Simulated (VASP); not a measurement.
**LaAs (strained zincblende): one r²SCAN single-point calculation in two programs**

```
La As
1.0
     0.00000    3.40013    3.38041
     3.40013    0.00000    3.38041
     3.40013    3.40013    0.00000
La As
1 1
Direct
  0.00000 0.00000 0.00000
  0.25000 0.25000 0.25000
```

Each program uses its own PAW datasets. VASP's cell holds 16 valence electrons and the unnamed code's 26. The unnamed code's stress includes a Pulay correction; VASP's doesn't.

Cutoffs: 520 eV in VASP, 500 eV in the unnamed code. k meshes: 6×6×6 and 6×6×6.

|  | VASP | unnamed code |
| --- | --- | --- |
| gap between bands v and c | 1.68 eV | 1.68 eV |
| least direct gap | 1.69 eV | 1.69 eV |
| pressure | 0.2 GPa | 0.3 GPa |

Band v is the last that the valence electrons fill when counted band by band, and c is the next. Levels in eV from the top of v, the unnamed code:

| point | v−1 | v | c | c+1 |
| --- | --- | --- | --- | --- |
| Γ | -1.22 | -1.21 | 1.96 | 3.08 |
| X | -0.03 | -0.03 | 1.77 | 2.88 |
| K | -0.40 | -0.27 | 1.71 | 2.94 |
| L | -0.82 | -0.81 | 2.70 | 2.94 |
| W | -0.97 | -0.01 | 1.68 | 2.83 |

VASP:

```json
{"point": "Γ", "v−1": "-1.21", "v": "-1.20", "c": "1.98", "c+1": "3.13"}
{"point": "X", "v−1": "-0.03", "v": "-0.03", "c": "1.77", "c+1": "2.92"}
{"point": "K", "v−1": "-0.40", "v": "-0.27", "c": "1.72", "c+1": "2.98"}
{"point": "L", "v−1": "-0.82", "v": "-0.80", "c": "2.74", "c+1": "2.99"}
{"point": "W", "v−1": "-0.96", "v": "-0.01", "c": "1.68", "c+1": "2.86"}
```

The r2SCAN single point behind this (2 atoms in its input) took 4.6 min of wall time on one MPI rank of Intel Xeon Platinum 8488C. The command was `mpirun -np 1 vasp_std`. The host was shared, so the time is rough.
